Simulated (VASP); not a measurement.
# ZrTiS6 (P-1) in VASP: single point with r2SCAN+rVV10

Aim: the single point of ZrTiS6 with r2SCAN+rVV10.

Program: VASP 6.6.1. These are calculated values, not measurements. Logs are shortened: lines on timing, memory, paths and dates and some standing lists are left out, and cuts for length are marked.

## 1. The cell of the first run

The typed cell holds 8 atoms: a = 5.523 Å, b = 4.661 Å, c = 7.618 Å, α = 56.15°, β = 93.70°, γ = 78.22°.

## 2. Single point, r2SCAN+rVV10

Contents of POSCAR:

```
ZrTiS6
1.0
    5.4264660606     -0.9811640619      0.3039788488
    1.6985133809      4.2738783480      0.7555593444
   -0.2397571456      3.5295976722      6.7470010376
Zr Ti S
1 1 6
Direct
    0.0000000000      0.0000000000      0.0000000000
    0.5000000000      0.0000000000      0.5000000000
    0.7460519771      0.7936471654      0.3107743122
    0.2539480229      0.2063528346      0.6892256878
    0.5063027754      0.3956447300      0.7810054666
    0.4936972246      0.6043552700      0.2189945334
    0.1281728365      0.2404177782      0.2333567429
    0.8718271635      0.7595822218      0.7666432571
```

Contents of INCAR.step1:

```
SYSTEM = ZrTiS6
PREC = Accurate
ENCUT = 550
ISMEAR = -1
SIGMA = 0.03
LREAL = .FALSE.
LASPH = .TRUE.
NELM = 120
NBANDS = 40
GGA = PE
ALGO = Normal
EDIFF = 1E-5
LWAVE = .TRUE.
LCHARG = .FALSE.
GGA_COMPAT = .FALSE.
```

Contents of INCAR.step2:

```
SYSTEM = ZrTiS6
PREC = Accurate
ENCUT = 550
EDIFF = 1E-6
ISMEAR = -1
SIGMA = 0.03
LREAL = .FALSE.
LASPH = .TRUE.
NELM = 120
ALGO = Normal
ISIF = 2
LWAVE = .FALSE.
LCHARG = .TRUE.
METAGGA = R2SCAN
LMIXTAU = .TRUE.
LUSE_VDW = .TRUE.
IVDW_NL = 2
BPARAM = 11.95
CPARAM = 0.0093
LELF = .TRUE.
LVHAR = .TRUE.
NBANDS = 40
ISTART = 1
GGA_COMPAT = .FALSE.
```

Contents of KPOINTS:

```
Automatic mesh
0
G
  4 6 4
  0 0 0
```

Potentials or basis: VASP PAW PBE potentials, release 64 (Zr_sv, Ti_sv, S).

Started as:

```bash
$ cat potpaw_PBE.64/Zr_sv/POTCAR potpaw_PBE.64/Ti_sv/POTCAR potpaw_PBE.64/S/POTCAR > POTCAR
$ cp INCAR.step1 INCAR
$ mpirun -np 1 vasp_std > vasp.out
$ cp INCAR.step2 INCAR
$ mpirun -np 1 vasp_std > vasp.out
```

OUTCAR:

```text
SYSTEM = ZrTiS6
   PREC = Accurate
   ENCUT = 550
   EDIFF = 1E-6
   ISMEAR = -1
   LREAL = .FALSE.
   LASPH = .TRUE.
   NELM = 120
   ISIF = 2
   METAGGA = R2SCAN
   IVDW_NL = 2
   BPARAM = 11.95
   ISTART = 1

 ion  position               nearest neighbor table
   1  0.000  0.000  0.000-   3 2.63   4 2.63   7 2.70   8 2.70   5 2.75   6 2.75   8 2.83   7 2.83

   2  0.500  0.000  0.500-   7 2.36   8 2.36   6 2.40   5 2.40   4 2.47   3 2.47
   3  0.746  0.794  0.311-   6 2.07   2 2.47   1 2.63
   4  0.254  0.206  0.689-   5 2.07   2 2.47   1 2.63
   5  0.506  0.396  0.781-   4 2.07   2 2.40   1 2.75
   6  0.494  0.604  0.219-   3 2.07   2 2.40   1 2.75
   7  0.128  0.240  0.233-   2 2.36   1 2.70   1 2.83
   8  0.872  0.760  0.767-   2 2.36   1 2.70   1 2.83

  LATTYP: Found a triclinic cell.
 ALAT       =     4.6606709562
 B/A-ratio  =     1.6993738308
 C/A-ratio  =     1.7936728596
 COS(alpha) =     0.0171107010
 COS(beta)  =     0.4726382510
 COS(gamma) =     0.7307635628

  Lattice vectors:

 A1 = (   1.6985133809,   4.2738783480,   0.7555593444)
 A2 = (   7.1249794415,   3.2927142861,   1.0595381932)
 A3 = (  -1.7896821532,   5.9993230857,  -5.5398611976)

Analysis of symmetry for initial positions (statically):
=====================================================================
 Subroutine PRICEL returns:
 Original cell was already a primitive cell.

 Routine SETGRP: Setting up the symmetry group for a
 triclinic supercell.

 Subroutine GETGRP returns: Found  2 space group operations
 (whereof  2 operations were pure point group operations)
 out of a pool of  2 trial point group operations.

The static configuration has the point symmetry S_2 .

Analysis of symmetry for dynamics (positions and initial velocities):
=====================================================================
 Subroutine PRICEL returns:
 Original cell was already a primitive cell.

 Routine SETGRP: Setting up the symmetry group for a
 triclinic supercell.

 Subroutine GETGRP returns: Found  2 space group operations
 (whereof  2 operations were pure point group operations)
 out of a pool of  2 trial point group operations.

The dynamic configuration has the point symmetry S_2 .

 Subroutine INISYM returns: Found  2 space group operations
 (whereof  2 operations are pure point group operations),
 and found     1 'primitive' translations

----------------------------------------------------------------------------------------

                                     Primitive cell

[... 103 lines left out ...]
   LREAL  =      F    real-space projection
   EDIFFG = 0.1E-04   stopping-criterion for IOM
   NSW    =      0    number of steps for IOM
   IBRION =     -1    ionic relax: 0-MD 1-quasi-New 2-CG
   NFREE  =      0    steps in history (QN), initial steepest desc. (CG)
   ISIF   =      2    stress and relaxation
   ISYM   =      2    0-nonsym 1-usesym 2-fastsym
   POTIM  = 0.5000    time-step for ionic-motion
   TEBEG  =    0.0;   TEEND  =   0.0 temperature during run
   PSTRESS=    0.0 pullay stress
   NELECT =      60.0000    total number of electrons
   NUPDOWN=      -1.0000    fix difference up-down
   EMIN   =  10.00;   EMAX   =-10.00  energy-range for DOS
   EFERMI =   0.00;   METHOD = LEGACY
   ISMEAR =    -1;   SIGMA  =   0.03  broadening in eV -4-tet -1-fermi 0-gaus
   EFERMI_NEDOS =   21; number of points for ismear=-14 and -15
   IALGO  =     38    algorithm
   IMIX   =      4    mixing-type and parameters
     AMIX     =   0.40;   BMIX     =  1.00
     AMIX_MAG =   1.60;   BMIX_MAG =  1.00
  volume/ion in A,a.u.               =      19.45       131.22
  Fermi-wavevector in a.u.,A,eV,Ry     =   1.191676  2.251942 19.321531  1.420092
  Thomas-Fermi vector in A             =   2.327732
   LORBIT       =      0    0 simple, 1 ext, 2 COOP (PROOUT), +10 PAW based schemes
   METAGGA = R2SCAN    functional components
   LHFCALC =     F    Hartree Fock is set to
   AEXX    =    0.0000 exact exchange contribution
   IVDW_NL    =     2    kernel type
   BPARAM     =11.9500
   IVDW    =     0    specifies the selected vdW correction
   LEPSILON=     F    determine dielectric tensor
   LRPA    =     F    only Hartree local field effects (RPA)
 non-spin polarized calculation
  energy-cutoff  :      550.00
  volume of cell :      155.56
 maximum number of plane-waves:      4590
   NGX = 21   NGY = 17   NGZ = 29

 number of electron      60.0000002 magnetization

 Free energy of the ion-electron system (eV)
  ---------------------------------------------------
  ext. energy  EPLUGINS =         0.00000000
  ---------------------------------------------------
  free energy    TOTEN  =       -90.29186146 eV

  energy without entropy =      -90.29173510  energy(sigma->0) =      -90.29179828

 E-fermi :   5.9985     XC(G=0): -10.7483

 val. band max:        5.8708071481   @ k =  -0.0000   0.5000  -0.0000
 cond. band min:       6.1428160521   @ k =   0.5000   0.0000   0.2500
 fundamental gap:      0.2720089040
 Fermi energy:         5.9985348383

 k-point     1 :       0.0000    0.0000    0.0000
  band No.  band energies     occupation
      1     -54.2046      2.00000
      2     -45.8926      2.00000
      3     -29.4564      2.00000
      4     -29.4011      2.00000
      5     -29.3529      2.00000
      6     -23.2138      2.00000
[... 1021 lines left out ...]
     39       9.4050      0.00000
     40       9.9889      0.00000

 [... further k-points ...]
[... 5 lines left out ...]
  --------------------------------------------------------------------------------------
  -------------------------------------------------------------------------------------
  Total       -0.1695490     -0.0132214      0.0029405     -0.1453649     -0.0860854     -0.1143086
  in kB       -1.7462445     -0.1361720      0.0302855     -1.4971638     -0.8866238     -1.1773046
  external PRESSURE =      -0.6173770 kB  Pullay stress =       0.0000000 kB

 VOLUME and BASIS-vectors are now :
 -----------------------------------------------------------------------------
  energy-cutoff  :      550.00
  volume of cell :      155.56
      direct lattice vectors                 reciprocal lattice vectors
     5.426466061 -0.981164062  0.303978849     0.168223635 -0.074832512  0.045125453
     1.698513381  4.273878348  0.755559344     0.049452220  0.235825478 -0.121611444
    -0.239757146  3.529597672  6.747001038    -0.013117015 -0.023037293  0.159799513

 POSITION                                       TOTAL-FORCE (eV/Angst)
 -----------------------------------------------------------------------------------
      0.00000      0.00000      0.00000        -0.000000      0.000000      0.000000
      2.59335      1.27422      3.52549        -0.000000      0.000000      0.000000
      5.32194      3.75686      2.92323        -0.079314     -0.043225     -0.035229
      1.56329      3.06545      4.88331         0.079314      0.043225      0.035229
      3.23219      3.95081      5.72228        -0.086886     -0.042433     -0.031335
      3.65303      2.87151      2.08426         0.086886      0.042433      0.031335
      1.04793      1.72541      1.79507        -0.008608      0.005098     -0.009218
      5.83729      5.09690      6.01147         0.008608     -0.005098      0.009218
 -----------------------------------------------------------------------------------
    total drift:                                0.000000     -0.000000     -0.000000

  FREE ENERGIE OF THE ION-ELECTRON SYSTEM (eV)
  ---------------------------------------------------
  free  energy   TOTEN  =       -90.2918614574 eV

  energy  without entropy=      -90.2917350997  energy(sigma->0) =      -90.29179828
```

OUTCAR.step1:

```text
SYSTEM = ZrTiS6
   PREC = Accurate
   ENCUT = 550
   ISMEAR = -1
   LREAL = .FALSE.
   LASPH = .TRUE.
[... 1281 lines left out ...]
      3.65303      2.87151      2.08426        -0.085855      0.003289     -0.048715
      1.04793      1.72541      1.79507         0.000892      0.025134     -0.072260
      5.83729      5.09690      6.01147        -0.000892     -0.025134      0.072260
 -----------------------------------------------------------------------------------
    total drift:                                0.000000     -0.000000     -0.000000

  FREE ENERGIE OF THE ION-ELECTRON SYSTEM (eV)
  ---------------------------------------------------
  free  energy   TOTEN  =       -47.3855491516 eV

  energy  without entropy=      -47.3843989667  energy(sigma->0) =      -47.38497406
```

It took 25 min on 1 thread of Intel Xeon Platinum 8375C at 2.90GHz (Ice Lake), shared host; peak memory 0.85 GiB.

What came out:

- Free energy: -90.2919 eV
- Pressure: -0.1 GPa
- Largest force: 0.102 eV/Å
- Band gap on the k mesh: zero (band 30 reaches 6.28 eV, above the bottom of band 31 at 5.79 eV)

Forces on the atoms (eV/Å):
```
Zr   0.000  0.000  0.000
Ti   0.000  0.000  0.000
S   -0.079 -0.043 -0.035
S    0.079  0.043  0.035
S   -0.087 -0.042 -0.031
S    0.087  0.042  0.031
S   -0.009  0.005 -0.009
S    0.009 -0.005  0.009
```

Caveat: the PAW data sets were made with another functional, which shifts forces and pressure a little.
